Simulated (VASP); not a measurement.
## A slab model of Al(100), strained

Aim: model Al(100), strained by a slab and find how far its highest filled level lies below the vacuum.

Calculated with VASP 6.6.1; PBE; plane waves and PAW (Al).

Most raw output is cut from this account.

## Step 1: The structure

The cell holds 8 atoms: 8 Al. Its edges and angles: a = 3.988 Å, b = 3.988 Å, c = 24.150 Å, α = 90.0°, β = 90.0°, γ = 90.0°. Vacuum lies along c.

Structure file:

```xyz
8
Lattice="3.9881 0.0000 0.0000 0.0000 3.9881 0.0000 0.0000 0.0000 24.1503" Properties=species:S:1:pos:R:3
Al    0.0000    1.9940    9.0000
Al    1.9940    0.0000    9.0000
Al    0.0000    0.0000   11.0501
Al    1.9940    1.9940   11.0501
Al    0.0000    1.9940   13.1002
Al    1.9940    0.0000   13.1002
Al    0.0000    0.0000   15.1503
Al    1.9940    1.9940   15.1503
```

## Step 2: Relaxing the slab

All atoms relax at the fixed cell.

INCAR reads:

```
SYSTEM = Al
PREC = Normal
ENCUT = 300
EDIFF = 1E-05
NELM = 120
ISMEAR = -1
SIGMA = 0.1
LREAL = .FALSE.
ALGO = Fast
GGA = PE
NBANDS = 20
LORBIT = 11
LWAVE = .FALSE.
LCHARG = .FALSE.
KPAR = 4
IBRION = 2
NSW = 40
ISIF = 2
EDIFFG = -0.03
POTIM = 0.4
MAXMIX = 40
IDIPOL = 3
LDIPOL = .TRUE.
DIPOL = 0.5 0.5 0.5
```

POSCAR reads:

```
Al
1.0
    3.9880822500      0.0000000000      0.0000000000
    0.0000000000      3.9880822500      0.0000000000
    0.0000000000      0.0000000000     24.1503384518
Al
8
Direct
    0.0000000000      0.5000000000      0.3726655847
    0.5000000000      0.0000000000      0.3726655847
    0.0000000000      0.0000000000      0.4575551949
    0.5000000000      0.5000000000      0.4575551949
    0.0000000000      0.5000000000      0.5424448051
    0.5000000000      0.0000000000      0.5424448051
    0.0000000000      0.0000000000      0.6273344153
    0.5000000000      0.5000000000      0.6273344153
```

KPOINTS reads:

```
Automatic mesh
0
Gamma
8 8 1
0 0 0
```

The projector-augmented-wave data sets are Al (PBE family, release 64).

Launch:

```sh
$ mpirun -np 4 vasp_std
```

It took 11 s on 4 MPI ranks of Intel Xeon 6975P-C (Granite Rapids), shared host; peak memory 0.76 GiB.

The run keeps the 16 symmetry operations of its start, so it cannot find a distortion of lower symmetry.

Relaxation path:

```tsv
step	energy less that of the first step (eV)	largest force (eV/Å)
1	0.0000	0.0702
2	-0.0011	0.0441
3	-0.0020	0.0161
```

Final coordinates:

```xyz
8
Lattice="3.9881 0.0000 0.0000 0.0000 3.9881 0.0000 0.0000 0.0000 24.1503" Properties=species:S:1:pos:R:3
Al    0.0000    1.9940    8.9931
Al    1.9940    0.0000    8.9931
Al    0.0000    0.0000   11.0583
Al    1.9940    1.9940   11.0583
Al    0.0000    1.9940   13.0921
Al    1.9940    0.0000   13.0921
Al    0.0000    0.0000   15.1572
Al    1.9940    1.9940   15.1572
```

This step gave:

- electronic cycles: 28
- electrons: 24
- free energy (TOTEN): -28.17 eV
- energy at zero smearing: -28.11 eV
- Fermi energy: -0.0275 eV
- labelled metallic, from the levels on this mesh: yes
- dipole moment: 0, 0, 0 e·Å

The run ended after 3 ionic steps, 0.002 eV below its first step, once the forces on the free atoms met EDIFFG = -0.03.

Only the dipole across the slab is computed (IDIPOL = 3); zeros along the plane are no results.

## Step 3: Potential and states of the slab

A static run writes the electrostatic potential without exchange and correlation (LVHAR), which is flat in the vacuum and gives the level to count from. The dipole correction cancels the field that unlike faces would set up across the vacuum.

INCAR reads:

```
SYSTEM = Al
PREC = Normal
ENCUT = 300
EDIFF = 1E-06
NELM = 120
ISMEAR = -1
SIGMA = 0.1
LREAL = .FALSE.
ALGO = Fast
GGA = PE
NBANDS = 32
LORBIT = 11
LWAVE = .FALSE.
LCHARG = .TRUE.
IDIPOL = 3
LDIPOL = .TRUE.
DIPOL = 0.5 0.5 0.5
LVHAR = .TRUE.
LVACPOTAV = .TRUE.
LELF = .TRUE.
NEDOS = 1500
```

POSCAR reads:

```
Al
1.0
    3.9880822500      0.0000000000      0.0000000000
    0.0000000000      3.9880822500      0.0000000000
    0.0000000000      0.0000000000     24.1503384518
Al
8
Direct
    0.0000000000      0.5000000000      0.3723817236
    0.5000000000      0.0000000000      0.3723817236
    0.0000000000      0.0000000000      0.4578931470
    0.5000000000      0.5000000000      0.4578931470
    0.0000000000      0.5000000000      0.5421068530
    0.5000000000      0.0000000000      0.5421068530
    0.0000000000      0.0000000000      0.6276182764
    0.5000000000      0.5000000000      0.6276182764
```

KPOINTS is that of step 2.

KPOINTS_OPT reads:

```
Line mode
14
Line-mode
Reciprocal
  0.50000000   0.50000000   0.00000000 M
  0.00000000   0.00000000   0.00000000 GAMMA

  0.00000000   0.00000000   0.00000000 GAMMA
  0.00000000   0.50000000   0.00000000 X

  0.00000000   0.50000000   0.00000000 X
  0.50000000   0.50000000   0.00000000 M
```

Launch:

```sh
$ mpirun -np 4 vasp_std
```

It took 23 s on 4 MPI ranks; peak memory 0.55 GiB; 88 s of CPU time.

Numbers from this step:

```
electronic cycles                          : 22
Fermi energy                               : -0.0283 eV
DOS at the Fermi level                     : 3.270 states/eV/cell
vacuum levels                              : 4.24, 4.24 eV
work functions of the upper and lower face : 4.268, 4.268 eV
```

Electronic bands along the path, in eV, zero at the Fermi level; # counts the bands kept:

```tsv
point	#8	#9	#10	#11	#12	#13	#14	#15
M	-4.77	-2.77	-2.77	-2.77	-2.77	-0.02	-0.02	-0.02
0.46 of the way	-3.16	-1.84	-1.84	-1.10	-0.89	0.22	0.89	0.89
Γ	-1.05	-1.05	-0.89	-0.89	0.53	0.53	0.87	0.87
0.54 of the way	-1.70	-1.51	-0.43	-0.28	0.33	1.13	1.48	1.87
X	-2.22	-0.19	-0.19	0.02	0.02	1.08	1.08	1.35
0.46 of the way	-3.09	-1.77	-1.77	-1.75	-1.75	0.24	0.24	0.47
M	-4.77	-2.77	-2.77	-2.77	-2.77	-0.02	-0.02	-0.02
```

The density of states has structure finer than the step of the table below, so its rows give means over 0.5 eV, whole bins alone (the curve runs from -11.7 to 7.91 eV). Peaks (eV: height): total -2.10: 4.68, -0.39: 4.52, 1.01: 5.44, 2.40: 5.45, 4.73: 6.39, 5.66: 7.31, 6.75: 6.93; Al s -6.98: 0.577, -5.74: 0.520, -4.35: 0.424, -3.65: 0.643, -2.10: 0.502, -0.86: 0.422, 1.01: 0.427; Al p -2.10: 0.668, -0.39: 0.710, 1.01: 0.860, 2.40: 0.833, 4.26: 0.897, 5.66: 0.972, 6.75: 1.02.

Means over bins of 0.077 eV. The density of states by energy, zero at the Fermi level; means over each step; values in states/eV/cell:

```tsv
energy (eV)	total	Al s	Al p
-11.0	0.0587	0.0156	3.9e-4
-10.5	0.514	0.134	0.00628
-10.0	0.710	0.180	0.0144
-9.5	0.849	0.205	0.0264
-9.0	1.26	0.298	0.0452
-8.5	1.32	0.299	0.0597
-8.0	1.63	0.355	0.0880
-7.5	1.05	0.221	0.0642
-7.0	2.42	0.488	0.167
-6.5	1.92	0.379	0.140
-6.0	1.96	0.361	0.165
-5.5	2.35	0.410	0.219
-5.0	2.14	0.357	0.214
-4.5	2.25	0.377	0.219
-4.0	2.55	0.399	0.265
-3.5	3.60	0.518	0.418
-3.0	2.29	0.333	0.259
-2.5	2.86	0.324	0.401
-2.0	4.19	0.453	0.600
-1.5	2.95	0.297	0.434
-1.0	3.60	0.322	0.543
-0.5	3.84	0.322	0.590
0.0	3.29	0.242	0.530
0.5	3.06	0.292	0.439
1.0	4.78	0.374	0.750
1.5	3.49	0.277	0.487
2.0	3.49	0.274	0.474
2.5	5.09	0.372	0.764
3.0	4.04	0.320	0.567
3.5	4.64	0.296	0.660
4.0	5.67	0.371	0.817
4.5	6.15	0.317	0.809
5.0	5.57	0.249	0.596
5.5	6.30	0.316	0.838
6.0	6.01	0.257	0.745
6.5	5.70	0.206	0.821
7.0	6.10	0.221	0.858
7.5	3.74	0.158	0.635
```

The planar average of the electrostatic potential oscillates, so the rows of the table below give means over windows of 1 Å about each position, cut where the curve ends. Its maxima inside the range that stand out by 2 % of the span (Å: eV): 10.1: -1.81, 12.1: -1.96, 14.1: -1.81. Its minima: 8.9: -15.5, 11.1: -15.8, 13.1: -15.8, 15.2: -15.5.

Zero at the Fermi level. The planar average of the electrostatic potential by height; means over each step:

```tsv
height (Å)	planar average of the electrostatic potential (eV)
0	4.27
1	4.27
2	4.27
3	4.27
4	4.27
5	4.27
6	4.24
7	3.84
8	-0.360
9	-12.5
10	-3.39
11	-12.6
12	-3.78
13	-12.4
14	-3.75
15	-11.9
16	-2.20
17	3.64
18	4.22
19	4.27
20	4.27
21	4.27
22	4.27
23	4.27
24	4.27
```

Density of states in the PAW spheres, an atom over height of the layer and energy from the Fermi level.

Ten even steps from '_' (0.036 states/eV) to '@' (0.141 states/eV), each cell a mean:
```
++----++
##----##
%%####%%
%%****%%
++----++
**++++**
@@%%%%@@
##****##
--::::--
========
########
++====++
==----==
--------
::----::
--------
==----==
..____..
--------
--++++--
________
__....__
```
Columns: height of the layer (Å) from 9 to 15.2; rows upwards: energy from the Fermi level (eV) from -7.9 to 0.5.

Electrostatic potential energy in the ca plane at fractional y = 0.000, with atoms of Al within 0.2 Å of it. With pseudopotentials it is smooth inside the atoms' cores, unlike the true potential.

Values in eV, 6 rows by 16 columns, each cell a mean:
```
  4   4   4   4   2   1 -23 -42  -2   1 -17 -47  -2   4   4   4
  4   4   4   3  -6 -10  -3  -4  -6 -12  -3  -4   2   4   4   4
  4   4   4   2 -36 -50  -1   1 -28 -56  -2   2   4   4   4   4
  4   4   4   2 -27 -39  -1   1 -21 -44  -2   2   3   4   4   4
  4   4   4   3  -2  -4  -6 -11  -3  -4  -5 -12   1   4   4   4
  4   4   4   4   3   1 -30 -54  -2   1 -24 -60  -4   4   4   4
```
Columns run along c (16.0 Å, from fractional 0.17 to 0.83 of the cell; values clipped at the 3rd and 97th percentile), rows up along a (4.0 Å). Atoms in or near the plane, at fractional coordinates: Al at (0.37, 0.50), Al at (0.46, 0.00), Al at (0.54, 0.50), Al at (0.63, 0.00).

ELF in the ca plane at fractional y = 0.000, with atoms of Al within 0.2 Å of it. It is the smooth field of the valence electrons, not physical close to the nuclei.

Ten even steps from '0' (0.00) to '9' (0.79), each cell a mean:
```
00000000012333346520256433455213799631000000
00000000124666566754577655667657997521000000
00000001257987677766677765776677875310000000
00000001479974356544467522565444432100000000
00000002589950025432356300255322221000000000
00000002579962135533456411365433322100000000
00000001368986567655567644676566654210000000
00000000236777667765677666677668986420000000
00000000113444456642366544566435898631000000
00000000011222345410146432354102799731000000
```
Columns run along c (16.0 Å, from fractional 0.17 to 0.83 of the cell), rows up along a (4.0 Å). Atoms in or near the plane, at fractional coordinates: Al at (0.37, 0.50), Al at (0.46, 0.00), Al at (0.54, 0.50), Al at (0.63, 0.00).

Valence density in the ca plane at fractional y = 0.000, with atoms of Al within 0.2 Å of it. It is the smooth field of the valence electrons, not physical close to the nuclei.

Ten even steps from '0' (0.00 e/Å³) to '9' (0.21 e/Å³), each cell a mean:
```
00000000001234568962489766678732674200000000
00000000012356788998899887889988863100000000
00000000012579999998999999999988742100000000
00000000013676689876789965798765431000000000
00000000014751158765679720488654321000000000
00000000014763368766679842588655421000000000
00000000013688899887889988999877532100000000
00000000012468899999999998999999853100000000
00000000001345678975699876789865764100000000
00000000001234568840279765678611574200000000
```
Columns run along c (16.0 Å, from fractional 0.17 to 0.83 of the cell), rows up along a (4.0 Å). Atoms in or near the plane, at fractional coordinates: Al at (0.37, 0.50), Al at (0.46, 0.00), Al at (0.54, 0.50), Al at (0.63, 0.00).

The density of states holds every band computed, so its fall toward the upper end of the range is no gap.

The map of layer states is cut here 0.5 eV above the Fermi level, so it leaves out the states above that.

The vacuum level lies 4.27 eV above the Fermi level at the upper face; both faces agree, as the slab has next to no dipole.

The program found no field-free point at its default tolerance, but its printed level agrees with the flat part of the planar average.

On this mesh the fine structure of the density of states is sampling noise, and high empty states may be cut by the number of bands.

## Step 4: The slab in a field, field -0.1

A field across the slab, with the atoms held, gives the electronic response: the dipole changes linearly with the field, and the energy has a linear term from the slab's own dipole and a quadratic one from its polarisability.

INCAR reads:

```
SYSTEM = Al
PREC = Normal
ENCUT = 300
EDIFF = 1E-06
NELM = 120
ISMEAR = -1
SIGMA = 0.1
LREAL = .FALSE.
ALGO = Fast
GGA = PE
NBANDS = 20
LORBIT = 11
LWAVE = .FALSE.
LCHARG = .FALSE.
KPAR = 4
IDIPOL = 3
LDIPOL = .TRUE.
DIPOL = 0.5 0.5 0.5
EFIELD = -0.1
LVHAR = .TRUE.
```

POSCAR is that of step 3.

KPOINTS is that of step 3.

Launch:

```sh
$ mpirun -np 4 vasp_std
```

Wall time 8.8 s (4 MPI ranks); peak memory 0.75 GiB.

Numbers from this step:

* electronic cycles: 24
* energy at zero smearing: -28.12 eV
* Fermi energy: -0.0289 eV
* dipole moment: 0, 0, -0.08343 e·Å

The planar average of the electrostatic potential oscillates, so the rows of the table below give means over windows of 1 Å about each position, cut where the curve ends. Its maxima inside the range that stand out by 2 % of the span (Å: eV): 6.1: 4.11, 10.1: -1.81, 12.1: -1.96, 14.1: -1.81, 23.7: 4.96. Its minima: 0.4: 3.58, 8.9: -15.5, 11.1: -15.8, 13.1: -15.8, 15.2: -15.5.

Zero at the Fermi level. Table of planar average of the electrostatic potential by height; means over each step:

```tsv
height (Å)	planar average of the electrostatic potential (eV)
0	3.80
1	3.64
2	3.74
3	3.84
4	3.94
5	4.03
6	4.10
7	3.79
8	-0.363
9	-12.5
10	-3.39
11	-12.6
12	-3.78
13	-12.4
14	-3.75
15	-11.9
16	-2.20
17	3.68
18	4.34
19	4.48
20	4.59
21	4.69
22	4.79
23	4.89
24	4.86
```

VASP counts the dipole in electrons times Å, so a positive number points the physical dipole along −c. A positive EFIELD is likewise a physical field along −c.

Energy at zero smearing: -28.11547 eV.

## Step 5: The slab in a field, field 0.1

INCAR, as its differences from that of step 4:

```diff
@@ -18,3 +18,3 @@
 DIPOL = 0.5 0.5 0.5
-EFIELD = -0.1
+EFIELD = 0.1
 LVHAR = .TRUE.
```

POSCAR is that of step 4.

KPOINTS is that of step 4.

Launch:

```sh
$ mpirun -np 4 vasp_std
```

The job ended after 10 s (4 MPI ranks; peak memory 0.74 GiB).

This step gave:

```yaml
dipole_moment: 0, 0, 0.08343 e·Å
```

Zero at the Fermi level. The planar average of the electrostatic potential by height:

```tsv
height (Å)	planar average of the electrostatic potential (eV)
0.0	4.27
0.5	4.95
1.0	4.90
1.5	4.85
2.0	4.80
2.5	4.75
3.0	4.70
3.5	4.65
4.0	4.60
4.5	4.55
5.0	4.50
5.5	4.45
6.0	4.38
6.5	4.27
7.0	3.98
7.5	3.12
8.0	0.446
8.5	-7.39
9.0	-15.5
9.5	-7.39
10.0	-1.83
10.5	-6.36
11.0	-15.5
11.5	-8.98
12.0	-2.06
12.5	-5.72
13.0	-15.3
13.5	-9.78
14.0	-2.02
14.5	-4.47
15.0	-14.5
15.5	-11.0
16.0	-0.942
16.5	2.56
17.0	3.75
17.5	4.06
18.0	4.11
18.5	4.09
19.0	4.05
19.5	4.00
20.0	3.95
20.5	3.90
21.0	3.85
21.5	3.80
22.0	3.75
22.5	3.70
23.0	3.65
23.5	3.60
24.0	3.92
```

Energy at zero smearing: -28.11547 eV.

## Step 6: Putting the energies together

This step: slab, PBE; plane waves and PAW (VASP 6.6.1).

This step runs nothing: it gathers the runs above.

Numbers from this step:

```yaml
polarisability_per_area_of_the_slab_or_monolayer: 0.7553 Å
```

VASP counts both for electrons: a positive EFIELD is a field along -c, and a positive dipole, in electrons times A, points along -c. Field, by row:

```tsv
EFIELD (eV/Å)	dipole along z (e Å)	energy change (eV)
-0.1	-0.08343	-0.004171
0	0	0
0.1	0.08343	-0.004171
```

The polarisability is the slope of the dipole against the field, as a volume for each unit of area.

## Step 7: What came out

```
work function of the slab                        : 4.27 eV
polarisability per area of the slab or monolayer : 0.755 Å
```

What this shows: The work function is 4.27 eV at both faces. The atom that ends on top (Al) moved outwards by 0.01 Å, counted from the mean of all atoms. The cell in the plane was kept as given and was not relaxed here.

[Lines on the potential files, build, host, timing and source positions are cut from VASP's logs without a mark.]

[Logs are printed without paths, hosts, clocks, repeated set-up lines and the standing remarks that a program may print on its own settings, such as how far it seeks lower states.]

[Hosts, paths, dates, database ids (printed as entryN), source tags and the programs' standing remarks are cut or masked in the printed files.]

[In band tables of VASP the shares of atoms and orbitals are scaled to a sum of 1 inside the atoms' spheres.]

[Runs that stopped without an error message from VASP are left out.]
